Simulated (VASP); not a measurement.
A convergence study with VASP on SiC (zinc blende): one setting is varied, all else stays as given below, so the limit is that of these other settings.

```yaml
crystal:
  lattice:
    - [0.00000, 2.18000, 2.18000]
    - [2.18000, 0.00000, 2.18000]
    - [2.18000, 2.18000, 0.00000]
  atoms:
    - { symbol: Si, position: [0.00000, 0.00000, 0.00000] }
    - { symbol: C, position: [0.25000, 0.25000, 0.25000] }
```

All values below come from LDA (Ceperley-Alder, Perdew-Zunger), VASP's LDA PAW potentials (set 64) (plane waves; VASP 6.6.1). The tightest run used: 700 eV cut-off, 20×20×20 Γ-centred mesh, Gaussian smearing of 0.050 eV, potentials Si C.

Q: The settings run are 1×1×1 mesh; 2×2×2 mesh; 3×3×3 mesh; 4×4×4 mesh; 5×5×5 mesh; 6×6×6 mesh; 7×7×7 mesh; 8×8×8 mesh; 9×9×9 mesh; 10×10×10 mesh; 11×11×11 mesh; 12×12×12 mesh; 13×13×13 mesh; 14×14×14 mesh; 15×15×15 mesh; 16×16×16 mesh; 17×17×17 mesh; 18×18×18 mesh; 19×19×19 mesh; 20×20×20 mesh. From which on does the stress (every component) stay within 0.1 GPa of the tightest run?

A: From 6×6×6 mesh on: it is off by 0.04 there and by no more than 0.1 in any finer run, while 5×5×5 mesh is off by 0.12.
```json
[
 {"setting": "1×1×1 mesh", "E (eV/atom)": "0.9088", "pressure (GPa)": "35.41", "irreducible k-points": "1", "difference judged (GPa)": "39.93"},
 {"setting": "2×2×2 mesh", "E (eV/atom)": "-7.0658", "pressure (GPa)": "3.77", "irreducible k-points": "3", "difference judged (GPa)": "8.30"},
 {"setting": "3×3×3 mesh", "E (eV/atom)": "-8.0674", "pressure (GPa)": "-3.02", "irreducible k-points": "4", "difference judged (GPa)": "1.51"},
 {"setting": "4×4×4 mesh", "E (eV/atom)": "-8.2576", "pressure (GPa)": "-4.15", "irreducible k-points": "8", "difference judged (GPa)": "0.38"},
 {"setting": "5×5×5 mesh", "E (eV/atom)": "-8.3035", "pressure (GPa)": "-4.41", "irreducible k-points": "10", "difference judged (GPa)": "0.12"},
 {"setting": "6×6×6 mesh", "E (eV/atom)": "-8.3160", "pressure (GPa)": "-4.49", "irreducible k-points": "16", "difference judged (GPa)": "0.04"},
 {"setting": "7×7×7 mesh", "E (eV/atom)": "-8.3197", "pressure (GPa)": "-4.51", "irreducible k-points": "20", "difference judged (GPa)": "0.02"},
 {"setting": "8×8×8 mesh", "E (eV/atom)": "-8.3209", "pressure (GPa)": "-4.52", "irreducible k-points": "29", "difference judged (GPa)": "0.01"},
 {"setting": "9×9×9 mesh", "E (eV/atom)": "-8.3213", "pressure (GPa)": "-4.52", "irreducible k-points": "35", "difference judged (GPa)": "0.00"},
 {"setting": "10×10×10 mesh", "E (eV/atom)": "-8.3215", "pressure (GPa)": "-4.52", "irreducible k-points": "47", "difference judged (GPa)": "0.00"},
 {"setting": "11×11×11 mesh", "E (eV/atom)": "-8.3215", "pressure (GPa)": "-4.52", "irreducible k-points": "56", "difference judged (GPa)": "0.00"},
 {"setting": "12×12×12 mesh", "E (eV/atom)": "-8.3215", "pressure (GPa)": "-4.53", "irreducible k-points": "72", "difference judged (GPa)": "0.00"},
 {"setting": "13×13×13 mesh", "E (eV/atom)": "-8.3215", "pressure (GPa)": "-4.53", "irreducible k-points": "84", "difference judged (GPa)": "0.00"},
 {"setting": "14×14×14 mesh", "E (eV/atom)": "-8.3215", "pressure (GPa)": "-4.52", "irreducible k-points": "104", "difference judged (GPa)": "0.00"},
 {"setting": "15×15×15 mesh", "E (eV/atom)": "-8.3215", "pressure (GPa)": "-4.53", "irreducible k-points": "120", "difference judged (GPa)": "0.00"},
 {"setting": "16×16×16 mesh", "E (eV/atom)": "-8.3215", "pressure (GPa)": "-4.53", "irreducible k-points": "145", "difference judged (GPa)": "0.00"},
 {"setting": "17×17×17 mesh", "E (eV/atom)": "-8.3215", "pressure (GPa)": "-4.53", "irreducible k-points": "165", "difference judged (GPa)": "0.00"},
 {"setting": "18×18×18 mesh", "E (eV/atom)": "-8.3215", "pressure (GPa)": "-4.53", "irreducible k-points": "195", "difference judged (GPa)": "0.00"},
 {"setting": "19×19×19 mesh", "E (eV/atom)": "-8.3215", "pressure (GPa)": "-4.53", "irreducible k-points": "220", "difference judged (GPa)": "0.00"},
 {"setting": "20×20×20 mesh", "E (eV/atom)": "-8.3215", "pressure (GPa)": "-4.53", "irreducible k-points": "256", "difference judged (GPa)": "0.00"}
]
```

The compound is SiC in the zinc blende structure. The cell was not relaxed at this level.
